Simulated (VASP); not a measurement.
F on the O site in a 72-atom supercell of SnO₂ (space group P4_2/mnm). Method: PBE GGA, VASP's PBE PAW potentials (set 64) (plane waves; VASP). Run with PREC = Normal, LREAL = Auto, EDIFF = 1E-5, 400 eV cut-off, 1×1×1 Γ-centred mesh, Gaussian smearing of 0.050 eV, potentials Sn O F.

The supercell is sampled at Γ alone, which is coarse: total energies, pressure and levels can be off, energies of defects by several tenths of an eV. Unless said otherwise, spin-orbit coupling is left out, though it shifts the bands of the heavy elements here. The neutral defect ran with spin, the host and the +1 state without.

The cell is small, and no image-charge or alignment corrections are applied, so charged states are rough. The O₂ molecule behind μ(O) ran with spin, as a triplet.

| charge q | E(defect, q) − E(host) (eV) |
|---|---|
| +1 | -2.621 |
| 0 | 1.638 |

In the host supercell the valence-band maximum lies at 3.692 eV and the gap is 0.64 eV.

**Question.** With the elements' solids or diatomic molecules as reservoirs (μ(O) = -4.944 eV, μ(F) = -1.808 eV), what is the formation energy of the neutral defect?

**Answer.** E_f = 1.638 − (-1.808) + (-4.944) = -1.50 eV. (PBE overbinds O₂, which shifts this value. F₂ gas is an extreme reservoir: in equilibrium tin fluorides would form first and hold μ(F) lower, so the negative sign doesn't mean that SnO₂ takes up fluorine without limit.)

**Question.** Which of these charge states are stable as the Fermi level moves from the valence to the conduction band, and where are the transition levels above the valence-band maximum?

**Answer.** With E_f(q) = E(q) − E(host) + q(E_VBM + E_F) + const, the lowest state runs +1 → 0, with ε(+1/0) = 0.57 eV. This is so near the conduction-band edge (gap 0.64 eV) that, without corrections and in so small a cell, it can't be told from the edge itself: F on O is a shallow donor, and the neutral state within the gap may be an artefact. Negative states are not part of this set.

Runs of the series that failed, ran out of time, didn't relax or are held back are left out.

The neutral defect's total moment is held at one unpaired electron (NUPDOWN = 1).
